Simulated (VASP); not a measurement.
```yaml
crystal:
  lattice:
    - [3.31905, 0.00000, 0.00000]
    - [-1.65953, 2.87438, 0.00000]
    - [0.00000, 0.00000, 7.67032]
  atoms:
    - { symbol: Mo, position: [0.00000, 0.00000, 0.00000] }
    - { symbol: Se, position: [0.33333, 0.66667, 0.21775] }
    - { symbol: Se, position: [0.33333, 0.66667, 0.78225] }
```

These are HSE06 screened hybrid, VASP's PBE PAW potentials (set 64) (plane waves; VASP) values and carry that method's errors. Run with 400 eV cut-off, 6×6×2 Γ-centred mesh, Gaussian smearing of 0.050 eV, potentials Mo_sv Se.

Without a dispersion term in the relaxation, distances and binding between the weakly bound layers, chains or molecules are unreliable, and so is what depends on them.

Q: Which forces act on the atoms, in eV/Å?

A: 
```csv
atom,Fx,Fy,Fz
Mo1,0.000,0.000,0.000
Se2,0.000,0.000,-0.582
Se3,0.000,0.000,0.582
```

Q: Give the stress tensor in GPa (positive for a compressed cell).

A: 
```
-3.78   0.00   0.00
 0.00  -3.78   0.00
 0.00   0.00  -4.17
```
The pressure is its mean diagonal, -3.91 GPa.

The structure comes from a computed database's MoSe2 entry (P-6m2); how it stands against other phases isn't given here. It was relaxed first, which changed the volume by -56 %. The cell's shape comes from a PBE relaxation.
